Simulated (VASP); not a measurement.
Level of theory: PBEsol GGA, VASP's PBE PAW potentials (set 64) (plane waves; VASP).

Input for VASP

File POSCAR:
```
TmTe
1
    0.0000000000     2.9963264619     2.9963264619
    2.9963264619     0.0000000000     2.9963264619
    2.9963264619     2.9963264619     0.0000000000
Tm Te
1 1
Direct
  0.5000000000   0.5000000000   0.5000000000
  0.0000000000   0.0000000000   0.0000000000
```

**KPOINTS**
```
k-points along high-symmetry lines
15
Line-mode
Reciprocal
  0.000000   0.000000   0.000000 ! GAMMA
  0.500000   0.000000   0.500000 ! X

  0.500000   0.000000   0.500000 ! X
  0.625000   0.250000   0.625000 ! U

  0.375000   0.375000   0.750000 ! K
  0.000000   0.000000   0.000000 ! GAMMA

  0.000000   0.000000   0.000000 ! GAMMA
  0.500000   0.500000   0.500000 ! L

  0.500000   0.500000   0.500000 ! L
  0.500000   0.250000   0.750000 ! W

  0.500000   0.250000   0.750000 ! W
  0.500000   0.000000   0.500000 ! X
```

**INCAR**
```
LCHARG = .False.
SYSTEM = TmTe
PREC = Accurate
ENCUT = 400   ! plane-wave cut-off (eV)
LORBIT = 11   ! lm-projected
LMAXMIX = 6   ! l cut-off of mixed one-centre charges
LASPH = .True.
LWAVE = .False.
ICHARG = 11
EDIFF = 1E-7   ! SCF stop (eV)
ALGO = Normal
NELM = 100
SIGMA = 0.05
GGA = PS
ISMEAR = 0
LREAL = .False.   ! projection in real space or not
```

POTCAR, in this order: Tm_3 Te (PBE.64 set). Program: vasp_std. Read from the step before: CHGCAR.

Output

File OSZICAR:
```
       N       E                     dE             d eps       ncg     rms          rms(c)
DAV:   1     0.450852960260E+02    0.45085E+02   -0.54139E+03  1988   0.940E+02
DAV:   2    -0.511469191970E+01   -0.50200E+02   -0.46625E+02  2520   0.261E+02
DAV:   3    -0.926664173298E+01   -0.41519E+01   -0.38507E+01  3078   0.457E+01
DAV:   4    -0.941890075469E+01   -0.15226E+00   -0.14679E+00  2895   0.690E+00
DAV:   5    -0.942583600123E+01   -0.69352E-02   -0.63897E-02  2998   0.131E+00
DAV:   6    -0.942641110385E+01   -0.57510E-03   -0.40560E-03  2997   0.173E-01
DAV:   7    -0.942649316904E+01   -0.82065E-04   -0.79598E-04  3026   0.315E-02
DAV:   8    -0.942650203895E+01   -0.88699E-05   -0.88475E-05  2601   0.556E-03
DAV:   9    -0.942650270492E+01   -0.66597E-06   -0.66554E-06  1926   0.198E-03
DAV:  10    -0.942650278451E+01   -0.79595E-07   -0.79877E-07  1720   0.540E-04
   1 F= -.94265028E+01 E0= -.94244782E+01  d E =-.404916E-02
```

### OUTCAR
```
 val. band max:        6.7298673974   @ k =   0.0357   0.0000   0.0357

 cond. band min:       6.7666542851   @ k =   0.0000   0.0000   0.0000



 k-point     1 :       0.0000    0.0000    0.0000
  band No.  band energies     occupation
      1     -19.5263      2.00000
      2     -19.5263      2.00000
      3     -19.5263      2.00000
      4      -6.6551      2.00000
      5       4.8504      2.00000
      6       4.8504      2.00000
      7       4.8504      2.00000
      8       6.7667      0.95030
      9       6.7667      0.95030
     10       6.7667      0.95030
     11       7.4959      0.00000

 k-point     2 :       0.0357    0.0000    0.0357
  band No.  band energies     occupation
      1     -19.5276      2.00000
      2     -19.5268      2.00000
      3     -19.5268      2.00000
      4      -6.6373      2.00000
      5       4.6249      2.00000
      6       4.7942      2.00000
      7       4.7942      2.00000
      8       6.7299      1.67200
      9       6.8577      0.00835
     10       6.8577      0.00835
     11       7.5067      0.00000

 k-point     3 :       0.0714    0.0000    0.0714
  band No.  band energies     occupation
      1     -19.5312      2.00000
      2     -19.5281      2.00000
      3     -19.5281      2.00000
      4      -6.5851      2.00000
      5       4.1188      2.00000
      6       4.6532      2.00000
      7       4.6532      2.00000
      8       6.6257      1.99991
      9       7.1020      0.00000
     10       7.1020      0.00000
     11       7.5416      0.00000

 k-point     4 :       0.1071    0.0000    0.1071
  band No.  band energies     occupation
      1     -19.5369      2.00000
      2     -19.5302      2.00000
      3     -19.5302      2.00000
      4      -6.5019      2.00000
      5       3.5405      2.00000
      6       4.4754      2.00000
      7       4.4754      2.00000
      8       6.4697      2.00000
      9       7.4470      0.00000
     10       7.4470      0.00000
...
```

The 4f electrons are frozen in the core of the lanthanide potential, so 4f levels, which can set the real gap, and their magnetism are missing. The density is held fixed in this step, so its total energy and stress have no physical meaning. Unless said otherwise, spin-orbit coupling is left out, though it shifts the bands of the heavy elements here.

The structure comes from a computed database's TmTe entry (Fm-3m); how it stands against other phases isn't given here. It was relaxed first. The electron count is odd and the run is not spin-polarised, which forces a metal.
